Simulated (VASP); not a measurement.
A convergence study with VASP on SnO (space group no. 129 when undisturbed): a few settings are varied, all else stays as given below, so the limit is that of these other settings. One atom is moved off its site, so that forces are finite.

```xyz
4
Lattice="3.7810 0.0000 0.0000 0.0000 3.7810 0.0000 0.0000 0.0000 4.8158" Properties=species:S:1:pos:R:3 pbc="T T T"
Sn     1.8905     0.0000     3.7196
Sn     0.0000     1.8905     1.1462
O      1.8905     1.8905     0.0000
O      0.0000     0.0000     0.0000
```

Calculation: PBEsol GGA, VASP's PBE PAW potentials (set 64) (plane waves; VASP). The last row used: 400 eV cut-off, 7×7×5 Γ-centred mesh, Fermi-Dirac smearing of 0.020 eV, potentials Sn_d O.

Unless said otherwise, spin-orbit coupling is left out, though it shifts the bands of the heavy elements here. Gaps are read on the run's mesh, which can miss a band edge.

| setting | E (eV/atom) | pressure (GPa) | largest force (eV/Å) | gap on the mesh (eV) | irreducible k-points |
|---|---|---|---|---|---|
| EDIFF = 1E-01 | -6.0558 | 4.59 | 1.011 | 0.451 | 30 |
| EDIFF = 1E-02 | -6.0492 | 0.04 | 1.065 | 0.369 | 30 |
| EDIFF = 1E-03 | -6.0492 | 1.06 | 1.076 | 0.356 | 30 |
| EDIFF = 1E-04 | -6.0492 | 0.68 | 1.087 | 0.356 | 30 |
| EDIFF = 1E-05 | -6.0492 | 0.80 | 1.087 | 0.357 | 30 |
| EDIFF = 1E-06 | -6.0492 | 0.80 | 1.087 | 0.357 | 30 |
| EDIFF = 1E-07 | -6.0492 | 0.79 | 1.087 | 0.357 | 30 |
| EDIFF = 1E-08 | -6.0492 | 0.80 | 1.087 | 0.358 | 30 |
| EDIFF = 1E-10 | -6.0492 | 0.80 | 1.087 | 0.358 | 30 |

Left out are rungs that failed or repeat a setting and relaxations that didn't move; long series are thinned to 24 rows.

The structure is a typed SnO crystal (space group no. 129). The cell was not relaxed at this level, it is distorted from the ideal structure.
